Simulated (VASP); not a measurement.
Band gaps of HgS (zinc blende) from VASP (PAW), without and with spin-orbit coupling. Semilocal levels are at their own relaxed cell, hybrids and mBJ at PBE's; 0.00 means no gap at that level. The runs with spin-orbit coupling use a slightly smaller cell (2.994 Å in place of the 3.000 Å below) and a cutoff of 350 eV instead of 520 eV, so the shifts also hold the effect of these changes. mBJ is a potential without an energy functional, so only the levels count. Unless said otherwise, spin-orbit coupling is left out, though it shifts the bands of the heavy elements here.

The cell of the mBJ (TB09) run:

```
CELL_PARAMETERS angstrom
      0.00000     3.00027     3.00027
      3.00027     0.00000     3.00027
      3.00027     3.00027     0.00000
ATOMIC_POSITIONS crystal
  Hg 0.00000 0.00000 0.00000
  S  0.25000 0.25000 0.25000
```

```
level       gap without SOC (eV)  gap with SOC (eV)  shift (eV)
----------  --------------------  -----------------  ----------
mBJ (TB09)                  0.62                [?]         [?]
HSE06                       0.32                [?]         [?]
```

### Question
What belongs in the gaps?

### Answer

- HSE06, gap with SOC (eV): 0.28
- HSE06, shift (eV): -0.04
- mBJ (TB09), gap with SOC (eV): 0.51
- mBJ (TB09), shift (eV): -0.11

Only levels that ran to the end are used. Left out are those held back, those with too coarse a band path, GW runs whose mesh misses a band edge, hybrids' fits of cells that aren't cubic and levels without matching references; a question may draw on a part of the rest.

The compound is HgS in the zinc blende structure, metacinnabar; cinnabar is the stable form.
